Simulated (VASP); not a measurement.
Method: PBE GGA, VASP's PBE PAW potentials (set 64) (plane waves; VASP).

The input files of a VASP run:

File KPOINTS:
```
Automatic mesh
0
Gamma
10 10 6
0 0 0
```

INCAR:
```
SYSTEM = MnAs
PREC = Accurate
ENCUT = 480
EDIFF = 1E-7
NELM = 100
ALGO = Normal
LREAL = .FALSE.
LASPH = .TRUE.
ISMEAR = 1
SIGMA = 0.1
GGA = PE
LMAXMIX = 4
ISPIN = 2
MAGMOM = 2.9 2.9 -0.1 -0.1
LORBIT = 10
LWAVE = .FALSE.
LCHARG = .FALSE.
ISIF = 3
IBRION = 2
NSW = 40
EDIFFG = -0.01
PSTRESS = 150
```

File POSCAR:
```
MnAs
1
    1.7395862031    -3.0130510935    -0.0000000000
    1.7395862031     3.0130510935    -0.0000000000
    0.0000000000     0.0000000000     5.2656317333
Mn As
2 2
Direct
  1.0000000000   1.0000000000   0.5000000000
  1.0000000000   1.0000000000   0.0000000000
  0.3333330000   0.6666670000   0.2500000000
  0.6666670000   0.3333330000   0.7500000000
```

POTCAR, in this order: Mn_pv As (PBE.64 set). Program: vasp_std.

The resulting files:

### OSZICAR
```
       N       E                     dE             d eps       ncg     rms          rms(c)
DAV:   1     0.345060816312E+03    0.34506E+03   -0.19050E+04  5872   0.153E+03
DAV:   2    -0.102110671225E+02   -0.35527E+03   -0.34290E+03  5623   0.437E+02
DAV:   3    -0.298712738316E+02   -0.19660E+02   -0.19117E+02  6703   0.110E+02
DAV:   4    -0.302671030080E+02   -0.39583E+00   -0.39461E+00  6022   0.150E+01
DAV:   5    -0.302721132168E+02   -0.50102E-02   -0.50086E-02  6502   0.194E+00    0.207E+01
DAV:   6    -0.305605958399E+02   -0.28848E+00   -0.33808E+01  5922   0.623E+01    0.169E+01
DAV:   7    -0.279443639722E+02    0.26162E+01   -0.13361E+01  5749   0.421E+01    0.570E+00
DAV:   8    -0.279267896169E+02    0.17574E-01   -0.73645E-01  5739   0.508E+00    0.263E+00
DAV:   9    -0.279093039823E+02    0.17486E-01   -0.78504E-02  5975   0.284E+00    0.665E-01
DAV:  10    -0.279100016963E+02   -0.69771E-03   -0.60743E-03  5745   0.563E-01    0.245E-01
DAV:  11    -0.279101083237E+02   -0.10663E-03   -0.61677E-04  6354   0.230E-01    0.765E-02
DAV:  12    -0.279101057144E+02    0.26093E-05   -0.81226E-05  5969   0.843E-02    0.310E-02
DAV:  13    -0.279101092598E+02   -0.35454E-05   -0.15262E-05  6103   0.310E-02    0.940E-03
DAV:  14    -0.279101104352E+02   -0.11754E-05   -0.14888E-06  5791   0.878E-03    0.442E-03
DAV:  15    -0.279101104208E+02    0.14442E-07   -0.56464E-07  5903   0.545E-03
   1 F= -.22742216E+02 E0= -.22742511E+02  d E =-.227422E+02  mag=     4.1502
       N       E                     dE             d eps       ncg     rms          rms(c)
DAV:   1    -0.279015383898E+02    0.85720E-02   -0.10016E-01  5754   0.393E+00    0.884E-01
DAV:   2    -0.279026227090E+02   -0.10843E-02   -0.97426E-02  5839   0.361E+00    0.940E-01
DAV:   3    -0.278935812575E+02    0.90415E-02   -0.26287E-02  5830   0.194E+00    0.133E-01
DAV:   4    -0.278934743835E+02    0.10687E-03   -0.10839E-03  5680   0.160E-01    0.875E-02
DAV:   5    -0.278933974111E+02    0.76972E-04   -0.27412E-04  6376   0.155E-01    0.253E-02
DAV:   6    -0.278933977652E+02   -0.35408E-06   -0.97902E-06  5676   0.248E-02    0.131E-02
DAV:   7    -0.278933959056E+02    0.18596E-05   -0.16425E-06  6043   0.998E-03    0.466E-03
DAV:   8    -0.278933957534E+02    0.15216E-06   -0.15446E-07  4357   0.287E-03    0.143E-03
DAV:   9    -0.278933955458E+02    0.20760E-06   -0.18199E-08  2853   0.146E-03    0.564E-04
DAV:  10    -0.278933954598E+02    0.86049E-07   -0.41863E-09  2825   0.622E-04
   2 F= -.22742214E+02 E0= -.22742704E+02  d E =0.215489E-05  mag=     4.1177
       N       E                     dE             d eps       ncg     rms          rms(c)
DAV:   1    -0.279040901359E+02   -0.10695E-01   -0.25973E-02  5753   0.201E+00    0.452E-01
DAV:   2    -0.279044090888E+02   -0.31895E-03   -0.25862E-02  5840   0.186E+00    0.484E-01
DAV:   3    -0.279020012072E+02    0.24079E-02   -0.68904E-03  5829   0.992E-01    0.657E-02
DAV:   4    -0.279019786090E+02    0.22598E-04   -0.28078E-04  5688   0.844E-02    0.451E-02
DAV:   5    -0.279019615516E+02    0.17057E-04   -0.73465E-05  6395   0.782E-02    0.131E-02
DAV:   6    -0.279019615423E+02    0.93523E-08   -0.24291E-06  5703   0.112E-02    0.743E-03
DAV:   7    -0.279019626047E+02   -0.10624E-05   -0.63689E-07  5834   0.621E-03    0.244E-03
DAV:   8    -0.279019627190E+02   -0.11428E-06   -0.50475E-08  2885   0.163E-03    0.685E-04
DAV:   9    -0.279019628316E+02   -0.11260E-06   -0.62260E-09  2822   0.699E-04    0.308E-04
DAV:  10    -0.279019628786E+02   -0.47034E-07   -0.15868E-09  2811   0.380E-04
   3 F= -.22742285E+02 E0= -.22742686E+02  d E =-.688372E-04  mag=     4.1338
```

**OUTCAR**
```
------------------------ aborting loop because EDIFF is reached ----------------------------------------
  FORCE on cell =-STRESS in cart. coord.  units (eV):
  Direction    XX          YY          ZZ          XY          YZ          ZX
  --------------------------------------------------------------------------------------
  Total        5.1506398      5.1506377      5.1857443     -0.0000000     -0.0000000      0.0000000
  in kB      149.7372545    149.7371918    150.7577982     -0.0000000     -0.0000000      0.0000000
  external PRESSURE =       0.0774148 kB  Pullay stress =     150.0000000 kB
  volume of cell :       55.11
      direct lattice vectors                 reciprocal lattice vectors
     1.738559364 -3.011272521 -0.000000000     0.287594436 -0.166042760 -0.000000000
     1.738559364  3.011272521  0.000000000     0.287594436  0.166042760  0.000000000
     0.000000000 -0.000000000  5.263472009     0.000000000 -0.000000000  0.189988661
 POSITION                                       TOTAL-FORCE (eV/Angst)
 -----------------------------------------------------------------------------------
      0.00000     -0.00000      2.63174        -0.000000     -0.000000      0.000000
      0.00000     -0.00000      5.26347        -0.000000     -0.000000      0.000000
      1.73856      1.00376      1.31587        -0.000000      0.000000      0.000000
      1.73856     -1.00376      3.94760         0.000000      0.000000     -0.000000
 -----------------------------------------------------------------------------------
    total drift:                                0.000000      0.000000      0.000000
  FREE ENERGIE OF THE ION-ELECTRON SYSTEM (eV)
  ---------------------------------------------------
  free  energy   TOTEN  =       -27.9019628786 eV

  energy  without entropy=      -27.9031643473  energy(sigma->0) =      -27.90236337
  enthalpy is  TOTEN    =       -22.7422851604 eV   P V=        5.1596777182

 total charge

# of ion       s       p       d       tot
------------------------------------------
    1        0.326   6.337   5.279  11.943
    2        0.326   6.337   5.279  11.943
    3        1.206   1.603   0.098   2.907
    4        1.206   1.603   0.098   2.907
--------------------------------------------------
tot          3.065  15.881  10.754  29.700

 magnetization (x)

# of ion       s       p       d       tot
------------------------------------------
    1        0.025   0.021   2.080   2.125
    2        0.025   0.021   2.080   2.125
    3       -0.006  -0.081   0.004  -0.083
    4       -0.006  -0.081   0.004  -0.083
--------------------------------------------------
tot          0.036  -0.121   4.168   4.084

 reached required accuracy - stopping structural energy minimisation
```
(Selected blocks of OUTCAR.)

File CONTCAR:
```
MnAs
   1.00000000000000
     1.7385593644748651   -3.0112725214744205   -0.0000000000000000
     1.7385593644748651    3.0112725214744205    0.0000000000000000
     0.0000000000000000   -0.0000000000000000    5.2634720086982663
  Mn              As
     2     2
Direct
     0.0000000000000000    0.0000000000000000    0.5000000000000000
     0.0000000000000000    0.0000000000000000    1.0000000000000000
     0.3333330000000032    0.6666669999999968    0.2500000000000000
     0.6666669999999968    0.3333330000000032    0.7500000000000000
```

File OUTCAR:
```
 val. band max:        9.1226381874   @ k =   0.1000   0.1000   0.3333

 cond. band min:       9.1314499296   @ k =   0.1000   0.1000   0.1667


 Fermi energy:         9.1261772839

 spin component 1

 k-point     1 :       0.0000    0.0000    0.0000
  band No.  band energies     occupation
      1     -40.1410      1.00000
      2     -40.1410      1.00000
      3     -40.1162      1.00000
      4     -40.1162      1.00000
      5     -40.1011      1.00000
      6     -39.8693      1.00000
      7      -5.4674      1.00000
      8      -1.9584      1.00000
      9       1.6267      1.00000
     10       4.5248      1.00000
     11       4.5248      1.00000
     12       5.5403      1.00000
     13       6.2998      1.00000
     14       6.2998      1.00000
     15       6.7233      1.00000
     16       6.7233      1.00000
     17       7.9855      1.00000
     18       7.9855      1.00000
     19       9.8299     -0.00000
     20      10.0944     -0.00000
     21      10.0945     -0.00000
     22      11.3652      0.00000
     23      13.3756      0.00000
     24      13.3756      0.00000
     25      13.4620      0.00000

 k-point     2 :       0.1000    0.0000    0.0000
  band No.  band energies     occupation
      1     -40.1430      1.00000
      2     -40.1416      1.00000
      3     -40.1179      1.00000
      4     -40.1167      1.00000
      5     -40.1009      1.00000
      6     -39.8690      1.00000
      7      -5.3161      1.00000
      8      -1.9420      1.00000
      9       1.8004      1.00000
     10       4.4635      1.00000
     11       4.5682      1.00000
     12       5.5008      1.00000
     13       6.1238      1.00000
     14       6.2100      1.00000
     15       6.5364      1.00000
     16       6.7911      1.00000
     17       7.9122      1.00000
     18       7.9796      1.00000
     19       9.4472     -0.00003
     20       9.7881     -0.00000
     21       9.9176     -0.00000
...
```

The compound is MnAs in the NiAs type structure. This run relaxes it under an external pressure of 15 GPa. Symmetry was kept, so distortions that lower it aren't found.
